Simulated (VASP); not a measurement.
Given:

```xyz
2
Lattice="0.0000 3.2861 3.2861 3.2861 0.0000 3.2861 3.2861 3.2861 0.0000" Properties=species:S:1:pos:R:3 pbc="T T T"
Mg     0.0000     0.0000     0.0000
Te     1.6431     1.6431     1.6431
```

Level of theory: PBE GGA, VASP's PBE PAW potentials (set 64) (plane waves; VASP). Settings: 520 eV cut-off, 7×7×7 Γ-centred mesh, Gaussian smearing of 0.050 eV, potentials Mg Te.

Unless said otherwise, spin-orbit coupling is left out, though it shifts the bands of the heavy elements here.

Estimate the energy per atom (σ→0), band gap (on the k-mesh) with the smallest direct gap where there is one.

```yaml
band gap (on the k-mesh): 2.19 eV
smallest direct gap (on the k-mesh): 2.19 eV
energy per atom (σ→0): -3.199 eV/atom
```

Only differences to runs with the same potentials and settings are physical.

The compound is MgTe in the zinc blende structure, whereas wurtzite is the usual form. This cell is one point of a volume scan, at 1.03 of the reference volume.
